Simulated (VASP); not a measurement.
Method: r2SCAN+rVV10, VASP's PBE PAW potentials (set 64) (plane waves; VASP).

The input files of a VASP run:

File POSCAR:
```
HgSe
1.0
  0.0000000000   3.0360000000   3.0360000000
  3.0360000000   0.0000000000   3.0360000000
  3.0360000000   3.0360000000   0.0000000000
Hg Se
1 1
direct
  0.0000000000   0.0000000000   0.0000000000
  0.2500000000   0.2500000000   0.2500000000
```

KPOINTS:
```
Automatic mesh
0
gamma
  7 7 7
0 0 0
```

**INCAR**
```
ALGO = Normal
BPARAM = 11.95
CPARAM = 0.0093
EDIFF = 1E-6
EDIFFG = -0.01
ENCUT = 400
IBRION = 2
ISIF = 3
ISMEAR = 0
LASPH = .True.
LCHARG = .False.
LMAXMIX = 6
LMIXTAU = .True.
LREAL = .False.
LUSE_VDW = .True.
LWAVE = .False.
METAGGA = R2SCAN
NELM = 100
NSW = 60
PREC = Accurate
SIGMA = 0.05
SYSTEM = HgSe
```

POTCAR, in this order: Hg Se (PBE.64 set). Program: vasp_std.

Problem. What will the output report for the number of irreducible k-points (NKPTS), number of bands (NBANDS), largest plane-wave count, number of space-group operations, FFT grid (NGX, NGY, NGZ)?

Solution. 
```
Quantity                                       Value
--------------------------------------  ------------
number of irreducible k-points (NKPTS)            20
number of bands (NBANDS)                          13
largest plane-wave count                        1024
number of space-group operations                  24
FFT grid (NGX, NGY, NGZ)                28 × 28 × 28
```

The structure comes from a measured HgSe entry (F-43m) of the Crystallography Open Database, whose conditions weren't checked. This run relaxes it. Symmetry was kept, so distortions that lower it aren't found.
